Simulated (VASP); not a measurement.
The cell holds one PdIn (CsCl type) (110) slab, with vacuum along c, ions free to move until forces fall under 0.03 eV/Å, no reconstruction beyond this cell, dipole correction on.

```xyz
14
Lattice="3.3095 0.0000 0.0000 0.0000 4.6803 0.0000 0.0000 0.0000 31.6555" Properties=species:S:1:pos:R:3 pbc="T T T"
In     1.6547     0.0000     8.6581
In     1.6547     2.3401    11.1243
In     1.6547     4.6803    13.5007
In     1.6547     2.3401    15.8277
In     1.6547     4.6803    18.1548
In     1.6547     2.3401    20.5312
In     1.6547     0.0000    22.9974
Pd     0.0000     2.3401     8.9271
Pd     0.0000     0.0000    11.2249
Pd     0.0000     2.3401    13.4641
Pd     0.0000     0.0000    15.8277
Pd     3.3095     2.3401    18.1914
Pd     0.0000     0.0000    20.4306
Pd     0.0000     2.3401    22.7284
```

Method: PBE GGA, VASP's PBE PAW potentials (set 64) (plane waves; VASP). Run with 400 eV cut-off, 8×6×1 Γ-centred mesh, first-order Methfessel-Paxton smearing of 0.10 eV, potentials In_d Pd.

Slab and bulk use different k-meshes, so the surface energy is good to a few per cent at best. Unless said otherwise, spin-orbit coupling is left out, though it shifts the bands of the heavy elements here.

Question: Predict its surface energy, work function, band gap (on the k-mesh).

Answer: 
```
Quantity                                                    Result
------------------------  ----------------------------------------
surface energy                                           0.72 J/m²
work function                                              4.52 eV
band gap (on the k-mesh)  none (metal, semimetal or under 0.01 eV)
```

The cell is a thin slab with vacuum, built from PdIn (CsCl type): (110) face.
